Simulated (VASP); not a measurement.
# NaPt2 in VASP: single point with r2SCAN

Aim: the single point of NaPt2 with r2SCAN.

Program: VASP 6.6.1. These are calculated values, not measurements. Logs are shortened: lines on timing, memory, paths and dates and some standing lists are left out, and cuts for length are marked.

### 1 The slab as given

The cell holds a slab with vacuum, 6 atoms: a = 5.164 Å, b = 5.133 Å, c = 19.927 Å, α = 90.00°, β = 90.00°, γ = 60.60°.

The cell was built by a generator and needn't be a form met in nature.

### 2 Single point, r2SCAN

POSCAR

```
NaPt2
1.0
    5.1636640000      0.0000000000      0.0000000000
    2.5198060000      4.4717200000      0.0000000000
    0.0000000000      0.0000000000     19.9269433100
Pt Na
4 2
Direct
    0.7870890000      0.7635870000      0.5668830900
    0.6067620000      0.6214090000      0.4572966100
    0.7729780000      0.2658380000      0.5643485200
    0.2411580000      0.8297820000      0.5734418500
    0.2980700000      0.2694430000      0.4856613200
    0.9111080000      0.9894740000      0.4265581500
```

INCAR.step1

```
PREC = Accurate
ENCUT = 520
ISMEAR = 0
SIGMA = 0.1
LREAL = F
LASPH = T
NELM = 100
LMAXMIX = 4
LDIPOL = T
IDIPOL = 3
DIPOL = 0.5 0.5 0.512
GGA = PE
ALGO = Normal
EDIFF = 1E-4
LWAVE = T
LCHARG = F
```

INCAR.step2

```
PREC = Accurate
ENCUT = 520
EDIFF = 1E-7
ISMEAR = -1
SIGMA = 0.1
LREAL = F
LASPH = T
NELM = 100
ALGO = Normal
ISIF = 2
LWAVE = F
LCHARG = F
LMAXMIX = 4
LDIPOL = T
IDIPOL = 3
DIPOL = 0.5 0.5 0.512
METAGGA = R2SCAN
LMIXTAU = T
LORBIT = 10
ISTART = 1
```

KPOINTS

```
Automatic mesh
0
Gamma
  4 4 1
  0.5 0.5 0
```

Potentials or basis: VASP PAW PBE potentials, release 64 (Pt, Na_pv).

Started as:

```console
cat potpaw_PBE.64/Pt/POTCAR potpaw_PBE.64/Na_pv/POTCAR > POTCAR
cp INCAR.step1 INCAR
mpirun -np 1 vasp_std > vasp.out
cp INCAR.step2 INCAR
mpirun -np 1 vasp_std > vasp.out
```

OUTCAR:

```text
PREC = Accurate
   ENCUT = 520
   EDIFF = 1E-7
   ISMEAR = -1
   LREAL = F
   LASPH = T
   NELM = 100
   ISIF = 2
   METAGGA = R2SCAN
   LORBIT = 10
   ISTART = 1

 ion  position               nearest neighbor table
   1  0.787  0.764  0.567-   4 2.53   3 2.54   3 2.59   2 2.61   4 2.67   5 3.05   5 3.07
   2  0.607  0.621  0.457-   1 2.61   3 2.66   4 2.84   6 2.89   5 2.95   5 2.99   6 3.05
   3  0.773  0.266  0.564-   4 2.36   1 2.54   1 2.59   2 2.66   4 2.85   5 2.90   6 3.01   5 3.14

   4  0.241  0.830  0.573-   3 2.36   1 2.53   1 2.67   2 2.84   3 2.85   5 2.98
   5  0.298  0.269  0.486-   3 2.90   2 2.95   4 2.98   2 2.99   1 3.05   1 3.07   3 3.14
   6  0.911  0.989  0.427-   2 2.89   3 3.01   2 3.05

  LATTYP: Found a simple monoclinic cell.
 ALAT       =     5.1328064483
 B/A-ratio  =     3.8822705494
 C/A-ratio  =     1.0060118284
 COS(beta)  =    -0.4909216869

  Lattice vectors:

 A1 = (   2.5198060000,   4.4717200000,   0.0000000000)
 A2 = (   0.0000000000,   0.0000000000, -19.9269433100)
 A3 = (  -5.1636640000,   0.0000000000,   0.0000000000)

Analysis of symmetry for initial positions (statically):
=====================================================================
 Subroutine PRICEL returns:
 Original cell was already a primitive cell.

 Routine SETGRP: Setting up the symmetry group for a
 simple monoclinic supercell.

 Subroutine GETGRP returns: Found  1 space group operations
 (whereof  1 operations were pure point group operations)
 out of a pool of  4 trial point group operations.

The static configuration has the point symmetry C_1 .

Analysis of symmetry for dynamics (positions and initial velocities):
=====================================================================
 Subroutine PRICEL returns:
 Original cell was already a primitive cell.

 Routine SETGRP: Setting up the symmetry group for a
 simple monoclinic supercell.

 Subroutine GETGRP returns: Found  1 space group operations
 (whereof  1 operations were pure point group operations)
 out of a pool of  4 trial point group operations.

The dynamic configuration has the point symmetry C_1 .

 Subroutine INISYM returns: Found  1 space group operations
 (whereof  1 operations are pure point group operations),
 and found     1 'primitive' translations

----------------------------------------------------------------------------------------

                                     Primitive cell

  volume of cell :     460.1223

  direct lattice vectors                    reciprocal lattice vectors
     5.163664000  0.000000000  0.000000000     0.193660935 -0.109127581  0.000000000
     2.519806000  4.471720000  0.000000000     0.000000000  0.223627597  0.000000000
     0.000000000  0.000000000 19.926943310     0.000000000  0.000000000  0.050183311

  length of vectors
     5.163664000  5.132806448 19.926943310     0.222291221  0.223627597  0.050183311

  position of ions in fractional coordinates (direct lattice)
     0.787089000  0.763587000  0.566883090
     0.606762000  0.621409000  0.457296610
     0.772978000  0.265838000  0.564348520
     0.241158000  0.829782000  0.573441850
     0.298070000  0.269443000  0.485661320
     0.911108000  0.989474000  0.426558150

  ion indices of the primitive-cell ions
   primitive index   ion index
                 1           1
                 2           2
                 3           3
                 4           4
                 5           5
                 6           6

----------------------------------------------------------------------------------------

 KPOINTS: Automatic mesh

Automatic generation of k-mesh.
 Grid dimensions read from file:
 generate k-points for:    4    4    1

 Generating k-lattice:

  Cartesian coordinates                     Fractional coordinates (reciprocal lattice)
     0.048415234 -0.027281895  0.000000000     0.250000000  0.000000000  0.000000000
     0.000000000  0.055906899  0.000000000     0.000000000  0.250000000  0.000000000
     0.000000000  0.000000000  0.050183311     0.000000000  0.000000000  1.000000000

  Length of vectors
     0.055572805  0.055906899  0.050183311

  Shift w.r.t. Gamma in fractional coordinates (k-lattice)
     0.500000000  0.500000000  0.000000000

 Subroutine IBZKPT returns following result:
 ===========================================

 Found      8 irreducible k-points:

 Following reciprocal coordinates:
            Coordinates               Weight
  0.125000  0.125000  0.000000      2.000000
  0.375000  0.125000  0.000000      2.000000
 -0.375000  0.125000  0.000000      2.000000
 -0.125000  0.125000  0.000000      2.000000
  0.125000  0.375000  0.000000      2.000000
  0.375000  0.375000  0.000000      2.000000
 -0.375000  0.375000  0.000000      2.000000
 -0.125000  0.375000  0.000000      2.000000
   k-points           NKPTS =      8   k-points in BZ     NKDIM =      8   number of bands    NBANDS=     32
   number of dos      NEDOS =    301   number of ions     NIONS =      6
   total plane-waves  NPLWV = 240000
   dimension x,y,z NGX =    40 NGY =   40 NGZ =  150
   dimension x,y,z NGXF=    80 NGYF=   80 NGZF=  300
   ions per type =               4   2
   NGX,Y,Z   is equivalent  to a cutoff of  12.88, 12.96, 12.51 a.u.
   NGXF,Y,Z  is equivalent  to a cutoff of  25.76, 25.91, 25.03 a.u.
 SYSTEM =  unknown system
   PREC   = accura    normal or accurate (medium, high low for compatibility)
   ISTART =      1    job   : 0-new  1-cont  2-samecut
   ICHARG =      0    charge: 1-file 2-atom 10-const
   ISPIN  =      1    spin polarized calculation?
   LNONCOLLINEAR =      F non collinear calculations
   LSORBIT =      F    spin-orbit coupling
   LASPH  =      T    aspherical Exc in radial PAW
   ENCUT  =  520.0 eV  38.22 Ry    6.18 a.u.   9.60  9.54 37.05*2*pi/ulx,y,z
   NELM   =    100;   NELMIN=  2; NELMDL=  0     # of ELM steps
   EDIFF  = 0.1E-06   stopping-criterion for ELM
   LREAL  =      F    real-space projection
   EDIFFG = 0.1E-05   stopping-criterion for IOM
   NSW    =      0    number of steps for IOM
   IBRION =     -1    ionic relax: 0-MD 1-quasi-New 2-CG
   NFREE  =      0    steps in history (QN), initial steepest desc. (CG)
   ISIF   =      2    stress and relaxation
   ISYM   =      2    0-nonsym 1-usesym 2-fastsym
   POTIM  = 0.5000    time-step for ionic-motion
   TEBEG  =    0.0;   TEEND  =   0.0 temperature during run
   PSTRESS=    0.0 pullay stress
   NELECT =      54.0000    total number of electrons
   NUPDOWN=      -1.0000    fix difference up-down
   EMIN   =  10.00;   EMAX   =-10.00  energy-range for DOS
   EFERMI =   0.00;   METHOD = LEGACY
   ISMEAR =    -1;   SIGMA  =   0.10  broadening in eV -4-tet -1-fermi 0-gaus
   EFERMI_NEDOS =   21; number of points for ismear=-14 and -15
   IALGO  =     38    algorithm
   IMIX   =      4    mixing-type and parameters
     AMIX     =   0.40;   BMIX     =  1.00
     AMIX_MAG =   1.60;   BMIX_MAG =  1.00
  volume/ion in A,a.u.               =      76.69       517.51
  Fermi-wavevector in a.u.,A,eV,Ry     =   0.801521  1.514655  8.740875  0.642436
  Thomas-Fermi vector in A             =   1.909024
   LORBIT       =     10    0 simple, 1 ext, 2 COOP (PROOUT), +10 PAW based schemes
   METAGGA = R2SCAN    functional components
   LHFCALC =     F    Hartree Fock is set to
   AEXX    =    0.0000 exact exchange contribution
   IVDW    =     0    specifies the selected vdW correction
   LEPSILON=     F    determine dielectric tensor
   LRPA    =     F    only Hartree local field effects (RPA)
 non-spin polarized calculation
  energy-cutoff  :      520.00
  volume of cell :      460.12
 maximum number of plane-waves:     12425
 NGX is ok and might be reduce to    40
   NGX = 19   NGY = 19   NGZ = 75

 number of electron      53.9999999 magnetization

 dipolmoment           0.000000      0.000000      0.328464 electrons x Angstroem

 Free energy of the ion-electron system (eV)
  ---------------------------------------------------
  ext. energy  EPLUGINS =         0.00000000
  ---------------------------------------------------
  free energy    TOTEN  =      -210.37158196 eV

  energy without entropy =     -210.15963390  energy(sigma->0) =     -210.26560793

 E-fermi :  -2.2065     XC(G=0):  -3.5073

 val. band max:       -2.2244110822   @ k =  -0.1250   0.3750   0.0000
 cond. band min:      -2.1685603315   @ k =   0.1250   0.3750   0.0000
 fundamental gap:      0.0558507507
 Fermi energy:        -2.2064879541

 k-point     1 :       0.1250    0.1250    0.0000
  band No.  band energies     occupation
      1     -27.2075      2.00000
      2     -27.1976      2.00000
      3     -27.1753      2.00000
      4     -26.3971      2.00000
      5     -26.3849      2.00000
      6     -26.3675      2.00000
[... 24 lines left out ...]
     31       1.4130      0.00000
     32       1.5254      0.00000

 k-point     2 :       0.3750    0.1250    0.0000
  band No.  band energies     occupation
      1     -27.2077      2.00000
      2     -27.1977      2.00000
      3     -27.1756      2.00000
      4     -26.3965      2.00000
      5     -26.3858      2.00000
      6     -26.3674      2.00000
[... 24 lines left out ...]
     31       0.6618      0.00000
     32       1.0903      0.00000
[... 173 lines left out ...]
     31       0.0940      0.00000
     32       0.9959      0.00000

 k-point     8 :      -0.1250    0.3750    0.0000
  band No.  band energies     occupation
      1     -27.2076      2.00000
      2     -27.1975      2.00000
      3     -27.1762      2.00000
      4     -26.3966      2.00000
      5     -26.3848      2.00000
      6     -26.3685      2.00000
[... 24 lines left out ...]
     31       0.3389      0.00000
     32       1.6619      0.00000

------------------------ aborting loop because EDIFF is reached ----------------------------------------

 vacuum level on the upper side and lower side of the slab       (xc-potential included)         1.246        -1.259

  FORCE on cell =-STRESS in cart. coord.  units (eV):
  Direction    XX          YY          ZZ          XY          YZ          ZX
  --------------------------------------------------------------------------------------
  -------------------------------------------------------------------------------------
  Total        0.9584430      2.7044415     -2.3229856     -0.5168347     -0.1310493      0.7397931
  in kB        3.3373643      9.4170509     -8.0887952     -1.7996537     -0.4563226      2.5760105
  external PRESSURE =       1.5552067 kB  Pullay stress =       0.0000000 kB

 VOLUME and BASIS-vectors are now :
 -----------------------------------------------------------------------------
  energy-cutoff  :      520.00
  volume of cell :      460.12
      direct lattice vectors                 reciprocal lattice vectors
     5.163664000  0.000000000  0.000000000     0.193660935 -0.109127581  0.000000000
     2.519806000  4.471720000  0.000000000     0.000000000  0.223627597  0.000000000
     0.000000000  0.000000000 19.926943310     0.000000000  0.000000000  0.050183311

 POSITION                                       TOTAL-FORCE (eV/Angst)
 -----------------------------------------------------------------------------------
      5.98835      3.41455     11.29625        -0.944720     -0.138816     -0.388346
      4.69895      2.77877      9.11252        -0.168561      0.115822      0.663477
      4.66126      1.18875     11.24574        -1.060177      2.581344     -0.585839
      3.33615      3.71055     11.42694         2.300584     -2.498456     -0.158187
      2.21808      1.20487      9.67775        -0.318192      0.354032      0.332561
      7.19794      4.42465      8.50000         0.191066     -0.413928      0.136333
 -----------------------------------------------------------------------------------
    total drift:                                0.029441     -0.008112      0.025040

  FREE ENERGIE OF THE ION-ELECTRON SYSTEM (eV)
  ---------------------------------------------------
  free  energy   TOTEN  =      -210.3715819617 eV

  energy  without entropy=     -210.1596339034  energy(sigma->0) =     -210.26560793

 vacuum level on the upper side and lower side of the slab         3.774         1.200

 total charge

# of ion       s       p       d       tot
------------------------------------------
    1        0.761   0.436   8.049   9.245
    2        0.712   0.238   8.212   9.162
    3        0.786   0.440   8.078   9.303
    4        0.756   0.395   8.073   9.223
    5        0.071   5.995   0.000   6.066
    6        0.064   5.982   0.000   6.046
--------------------------------------------------
tot          3.149  13.485  32.412  49.046
```

It took 18 min on 1 thread of Intel Xeon Platinum 8488C (Sapphire Rapids), shared host; peak memory 0.61 GiB.

What came out:

```yaml
Free_energy: -210.3716 eV
Largest_force: 3.400 eV/Å
Band_gap_on_the_k_mesh: none (metal or under the smearing width)
Valence_electrons_inside_the_program's_atomic_spheres: Pt 9.24, 9.16, 9.30, 9.22; Na 6.07, 6.05
```

Forces in eV/Å, atoms in the order of the input:
```
Pt  -0.945 -0.139 -0.388
Pt  -0.169  0.116  0.663
Pt  -1.060  2.581 -0.586
Pt   2.301 -2.498 -0.158
Na  -0.318  0.354  0.333
Na   0.191 -0.414  0.136
```

Levels at points of the mesh, in eV from the Fermi level:
```tsv
k point	band 23	band 24	band 25	band 26	band 27	band 28	band 29	band 30	band 31	band 32
(0.12, 0.12, 0.00)	-0.66	-0.61	-0.49	-0.07	0.10	1.23	1.77	2.42	3.62	3.73
```

Caveat: the PAW data sets were made with another functional, which shifts forces and pressure a little. The run has no spin-orbit coupling, so splittings on Pt are missing.
